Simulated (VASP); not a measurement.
Runs of VASP 6.6.1 on AcSb. The structure is cubic, space group F-43m (No. 216). The conventional cell has a = 7.477 Å, b = 7.477 Å, c = 7.477 Å, α = 90.00°, β = 90.00°, γ = 90.00°. Around Ac (site symmetry -43m) lie 4 Sb at 3.24 Å. Sb (site symmetry -43m) is surrounded by 4 Ac at 3.24 Å. The cell comes from a database or a generator and needn't be the stable form of this composition.

```tsv
cell	gap on the mesh (eV)	pressure (GPa)
F-43m, 52.25 Å³/atom	1.33	(a)
F-43m, 55.45 Å³/atom	(b)	-1.1
F-43m, 53.82 Å³/atom	1.36	(c)
F-43m, 53.31 Å³/atom	1.35	0.0
```

Alike in all rows: task single point; level PBE; potentials or basis VASP PAW PBE potentials, release 64 (Ac, Sb); no spin polarisation; k mesh 8 × 8 × 8; cutoff (eV) 520; smearing gaussian 0.05 eV.

Q: Fill in the values left out.

A: (a) 0.6; (b) 1.39; (c) -0.3.

Caveats: spin-orbit coupling is left out, which moves the levels of the heavy elements.

A k mesh can miss the band edges, and the runs leave out spin-orbit coupling on Ac, Sb.

Run times: 4 timed runs behind this (PBE single point; inputs of 2 atoms) took 43 to 71 s of wall time each, on one MPI rank of Intel Xeon Platinum 8488C (Sapphire Rapids). Launch command: `mpirun -np 1 vasp_std > vasp.out`. The hosts were shared with other jobs, which can slow a run.
